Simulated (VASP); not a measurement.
OSZICAR of a VASP run on LiH (rock salt):

### OSZICAR
```
       N       E                     dE             d eps       ncg     rms          rms(c)
DAV:   1    -0.119998690004E+01   -0.12000E+01   -0.15523E+03  2100   0.668E+02
DAV:   2    -0.625060538391E+01   -0.50506E+01   -0.49312E+01  2904   0.694E+01
DAV:   3    -0.636673188209E+01   -0.11613E+00   -0.11613E+00  2406   0.991E+00
DAV:   4    -0.636871767997E+01   -0.19858E-02   -0.19858E-02  2844   0.105E+00
DAV:   5    -0.636872590507E+01   -0.82251E-05   -0.82251E-05  2436   0.543E-02    0.288E+00
DAV:   6    -0.618501204492E+01    0.18371E+00   -0.15487E-01  2406   0.181E+00    0.145E+00
DAV:   7    -0.612317039418E+01    0.61842E-01   -0.20614E-01  2742   0.233E+00    0.222E-01
DAV:   8    -0.612502929353E+01   -0.18589E-02   -0.53775E-03  2442   0.660E-01    0.443E-02
DAV:   9    -0.612496553096E+01    0.63763E-04   -0.22392E-04  3048   0.925E-02    0.939E-03
DAV:  10    -0.612496080762E+01    0.47233E-05   -0.60194E-06  2328   0.231E-02    0.277E-03
DAV:  11    -0.612495979916E+01    0.10085E-05   -0.45831E-07  3084   0.517E-03    0.646E-04
DAV:  12    -0.612495811873E+01    0.16804E-05   -0.15435E-08  1278   0.154E-03    0.771E-04
DAV:  13    -0.612495890056E+01   -0.78183E-06   -0.16733E-08  1056   0.896E-04    0.446E-05
DAV:  14    -0.612495897087E+01   -0.70315E-07   -0.11569E-09  1032   0.333E-04
   1 F= -.61249590E+01 E0= -.61249590E+01  d E =-.430465E-15
```

Task: Which electronic solver shows in the log?

Result: It is blocked Davidson (ALGO = Normal, or the opening steps of other solvers). The INCAR had ALGO = Normal.

Task: Can the final energy be trusted as converged?

Result: The run converged. It stopped with EDIFF = 1E-7, NELM = 100 (PBE GGA, plane waves, VASP's PBE PAW potentials (set 64)).

The compound is LiH in the rock salt structure. This cell was strained or had an atom moved on purpose.
